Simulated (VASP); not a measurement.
These are PBEsol GGA, VASP's PBE PAW potentials (set 64) (plane waves; VASP) values and carry that method's errors.

VASP ran on this input.

INCAR:
```
# general
SYSTEM  = PrN
PREC    = Accurate
ENCUT   = 520   # plane-wave cut-off (eV)
LREAL   = F
LASPH   = T   # aspherical one-centre terms

# electronic loop
EDIFF   = 1E-6
NELM    = 100
ALGO    = Normal   # blocked Davidson
LMAXMIX = 6   # l cut-off of mixed one-centre charges

# smearing
ISMEAR  = 1   # Methfessel-Paxton
SIGMA   = 0.1

# functional
GGA     = PS   # PBEsol

# ions
IBRION  = 2
NSW     = 60
ISIF    = 3
EDIFFG  = -0.01   # ionic stop

# output
LWAVE   = F
LCHARG  = F
```

### POSCAR
```
PrN
1
    0.0000000000     2.6066250000     2.6066250000
    2.6066250000     0.0000000000     2.6066250000
    2.6066250000     2.6066250000     0.0000000000
Pr N
1 1
Direct
  0.5000000000   0.5000000000   0.5000000000
  0.0000000000   0.0000000000   0.0000000000
```

KPOINTS:
```
Automatic mesh
0
G
11 11 11
```

POTCAR, in this order: Pr_3 N (PBE.64 set). Program: vasp_std.

The resulting files:

OSZICAR:
```
       N       E                     dE             d eps       ncg     rms          rms(c)
DAV:   1     0.892459146162E+02    0.89246E+02   -0.80303E+03  1344   0.127E+03
DAV:   2    -0.131445871873E+02   -0.10239E+03   -0.95136E+02  1620   0.271E+02
DAV:   3    -0.186020807137E+02   -0.54575E+01   -0.53775E+01  1980   0.619E+01
DAV:   4    -0.188466349777E+02   -0.24455E+00   -0.24427E+00  1712   0.100E+01
DAV:   5    -0.188500406321E+02   -0.34057E-02   -0.34056E-02  1816   0.109E+00    0.991E+00
DAV:   6    -0.169454396811E+02    0.19046E+01   -0.12966E+01  1624   0.268E+01    0.651E+00
DAV:   7    -0.165837509626E+02    0.36169E+00   -0.15233E+00  1604   0.923E+00    0.262E+00
DAV:   8    -0.165440425743E+02    0.39708E-01   -0.11262E-01  1704   0.327E+00    0.611E-01
DAV:   9    -0.165435554238E+02    0.48715E-03   -0.64144E-03  1868   0.676E-01    0.271E-01
DAV:  10    -0.165437476854E+02   -0.19226E-03   -0.47830E-04  1652   0.243E-01    0.222E-02
DAV:  11    -0.165437440126E+02    0.36728E-05   -0.45773E-05  1944   0.466E-02    0.847E-03
DAV:  12    -0.165437422549E+02    0.17577E-05   -0.38909E-06  1696   0.161E-02    0.146E-03
DAV:  13    -0.165437421636E+02    0.91320E-07   -0.26327E-07   824   0.526E-03
   1 F= -.16543742E+02 E0= -.16543769E+02  d E =-.165437E+02
       N       E                     dE             d eps       ncg     rms          rms(c)
DAV:   1    -0.169062344305E+02   -0.36249E+00   -0.10794E+01  1484   0.331E+01    0.394E+00
DAV:   2    -0.166071072768E+02    0.29913E+00   -0.80505E-01  1516   0.869E+00    0.150E+00
DAV:   3    -0.165371082048E+02    0.69999E-01   -0.23567E-01  2168   0.451E+00    0.738E-01
DAV:   4    -0.165292046943E+02    0.79035E-02   -0.81098E-02  2140   0.225E+00    0.362E-01
DAV:   5    -0.165290414425E+02    0.16325E-03   -0.74909E-04  1552   0.279E-01    0.374E-01
DAV:   6    -0.165347713579E+02   -0.57299E-02   -0.27400E-03  2200   0.341E-01    0.263E-01
DAV:   7    -0.165374319241E+02   -0.26606E-02   -0.32474E-03  2316   0.371E-01    0.162E-01
DAV:   8    -0.165373717170E+02    0.60207E-04   -0.57739E-05  1476   0.794E-02    0.101E-01
DAV:   9    -0.165373363777E+02    0.35339E-04   -0.44007E-05  1652   0.607E-02    0.451E-02
DAV:  10    -0.165373328333E+02    0.35444E-05   -0.30178E-06  1496   0.133E-02    0.340E-02
DAV:  11    -0.165373293826E+02    0.34506E-05   -0.27480E-06  1532   0.142E-02    0.186E-02
DAV:  12    -0.165373279517E+02    0.14310E-05   -0.32507E-06  1472   0.153E-02    0.102E-03
DAV:  13    -0.165373280053E+02   -0.53678E-07   -0.82022E-08   696   0.279E-03
   2 F= -.16537328E+02 E0= -.16537301E+02  d E =0.641416E-02
       N       E                     dE             d eps       ncg     rms          rms(c)
DAV:   1    -0.166610069413E+02   -0.12368E+00   -0.31573E+00  1468   0.181E+01    0.207E+00
DAV:   2    -0.165805709545E+02    0.80436E-01   -0.27615E-01  1600   0.494E+00    0.852E-01
DAV:   3    -0.165581178627E+02    0.22453E-01   -0.63993E-02  2108   0.230E+00    0.424E-01
DAV:   4    -0.165549463692E+02    0.31715E-02   -0.31032E-02  2144   0.137E+00    0.222E-01
DAV:   5    -0.165545747292E+02    0.37164E-03   -0.27211E-04  1564   0.181E-01    0.260E-01
DAV:   6    -0.165571141941E+02   -0.25395E-02   -0.24233E-03  2204   0.408E-01    0.526E-02
DAV:   7    -0.165571546848E+02   -0.40491E-04   -0.48663E-05  1604   0.626E-02    0.320E-02
DAV:   8    -0.165571607975E+02   -0.61128E-05   -0.10889E-05  1984   0.316E-02    0.122E-02
DAV:   9    -0.165571618007E+02   -0.10032E-05   -0.33030E-06  1556   0.179E-02    0.514E-04
DAV:  10    -0.165571618744E+02   -0.73743E-07   -0.17137E-07   736   0.281E-03
   3 F= -.16557162E+02 E0= -.16557160E+02  d E =-.134197E-01
```

OUTCAR:
```
------------------------ aborting loop because EDIFF is reached ----------------------------------------
  FORCE on cell =-STRESS in cart. coord.  units (eV):
  Direction    XX          YY          ZZ          XY          YZ          ZX
  --------------------------------------------------------------------------------------
  Total       -0.0055224     -0.0055224     -0.0055224     -0.0000000     -0.0000000     -0.0000000
  in kB       -0.2572826     -0.2572826     -0.2572826     -0.0000000     -0.0000000     -0.0000000
  external PRESSURE =      -0.2572826 kB  Pullay stress =       0.0000000 kB
  volume of cell :       34.39
      direct lattice vectors                 reciprocal lattice vectors
     0.000000000  2.581069441  2.581069441    -0.193718151  0.193718151  0.193718151
     2.581069441  0.000000000  2.581069441     0.193718151 -0.193718151  0.193718151
     2.581069441  2.581069441 -0.000000000     0.193718151  0.193718151 -0.193718151
  FREE ENERGIE OF THE ION-ELECTRON SYSTEM (eV)
  ---------------------------------------------------
  free  energy   TOTEN  =       -16.5571618744 eV

  energy  without entropy=      -16.5571559275  energy(sigma->0) =      -16.55715989

 reached required accuracy - stopping structural energy minimisation
```
(Selected blocks of OUTCAR.)

File CONTCAR:
```
PrN
   1.00000000000000
     0.0000000000000000    2.5810694408663584    2.5810694408663584
     2.5810694408663584    0.0000000000000000    2.5810694408663584
     2.5810694408663584    2.5810694408663584   -0.0000000000000000
  Pr              N
     1     1
Direct
     0.5000000000000000    0.5000000000000000    0.5000000000000000
     0.0000000000000000    0.0000000000000000    0.0000000000000000
```

The 4f electrons are frozen in the core of the lanthanide potential, so 4f levels, which can set the real gap, and their magnetism are missing. Energy and stress use the plane-wave basis of the starting cell.

The structure comes from a computed database's PrN entry (Fm-3m); how it stands against other phases isn't given here. This run relaxes it. Symmetry was kept, so distortions that lower it aren't found.
